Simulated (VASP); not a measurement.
Level of theory: PW91 GGA, VASP's PBE PAW potentials (set 64) (plane waves; VASP 6.6.1).

A VASP calculation is set up with these files.

File POSCAR:
```
NbC
1
    0.0000000000     2.1980887241     2.1980887241
    2.1980887241     0.0000000000     2.1980887241
    2.1980887241     2.1980887241     0.0000000000
Nb C
1 1
Direct
  0.0000000000   0.0000000000   0.0000000000
  0.5000000000   0.5000000000   0.5000000000
```

**KPOINTS**
```
K-points
0
G
14 14 14
0 0 0
```

### INCAR
```
SYSTEM = NbC
SIGMA = 0.1   # width (eV)
ENCUT = 520   # plane-wave cut-off (eV)
LCHARG = .False.
ISIF = 2   # forces and stress, cell fixed
ALGO = Normal
GGA = 91   # PW91
LMAXMIX = 4
LASPH = .True.
LWAVE = .False.
LREAL = .False.   # projection in real space or not
PREC = Accurate
EDIFF = 1E-7
NELM = 100
ISMEAR = 1   # Methfessel-Paxton
```

POTCAR, in this order: Nb_sv C (PBE.64 set). Program: vasp_std.

Q: What will the output report for the number of irreducible k-points (NKPTS), largest plane-wave count, number of space-group operations, FFT grid (NGX, NGY, NGZ)?

A: 
```yaml
number of irreducible k-points (NKPTS): 104
largest_plane_wave_count: 588
number_of_space_group_operations: 48
FFT grid (NGX, NGY, NGZ): 24 × 24 × 24
```

The compound is NbC in the rock salt structure. This cell is one point of a volume scan, at 0.94 of the reference volume. The electron count is odd and the run is not spin-polarised, which forces a metal.
